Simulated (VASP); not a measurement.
OSZICAR of a VASP run on Ti₂₄FO₄₇:

### OSZICAR
```
       N       E                     dE             d eps       ncg     rms          rms(c)
DAV:   1    -0.785215843691E+03   -0.78522E+03   -0.62125E+01   464   0.262E+01    0.216E+01
DAV:   2    -0.781123204384E+03    0.40926E+01   -0.13940E+01   520   0.110E+01    0.600E+00
DAV:   3    -0.781502481325E+03   -0.37928E+00   -0.38828E+00   560   0.516E+00    0.362E+00
DAV:   4    -0.781286456626E+03    0.21602E+00   -0.93292E-01   568   0.242E+00    0.895E-01
DAV:   5    -0.781324279317E+03   -0.37823E-01   -0.18132E-01   560   0.931E-01    0.777E-01
DAV:   6    -0.781312045574E+03    0.12234E-01   -0.58743E-02   552   0.699E-01    0.294E-01
DAV:   7    -0.781314403922E+03   -0.23583E-02   -0.83963E-03   656   0.218E-01    0.265E-01
DAV:   8    -0.781313688917E+03    0.71500E-03   -0.48097E-03   584   0.179E-01    0.766E-02
DAV:   9    -0.781313787283E+03   -0.98366E-04   -0.49337E-04   576   0.612E-02    0.535E-02
DAV:  10    -0.781313760831E+03    0.26452E-04   -0.39216E-04   640   0.500E-02    0.402E-02
DAV:  11    -0.781313764571E+03   -0.37407E-05   -0.35244E-05   416   0.211E-02
   1 F= -.78131376E+03 E0= -.78131376E+03  d E =-.188429E-15
```

### Question
Which electronic solver shows in the log?

### Answer
It is blocked Davidson (ALGO = Normal, or the opening steps of other solvers). The INCAR had ALGO = Normal.

### Question
Can the final energy be trusted as converged?

### Answer
Self-consistency was reached. It stopped with EDIFF = 1E-5, NELM = 50 (HSE06 screened hybrid, plane waves, VASP's PBE PAW potentials (set 64)).  The cell is charged, with a uniform compensating background. The supercell is sampled at Γ alone, which is coarse: total energies, pressure and levels can be off, energies of defects by several tenths of an eV.

The cell is a supercell of rutile TiO₂ with one O replaced by F, at charge +1. The cell's shape comes from a PBE relaxation. The run is not spin-polarised, so no state with unpaired spins was tried.
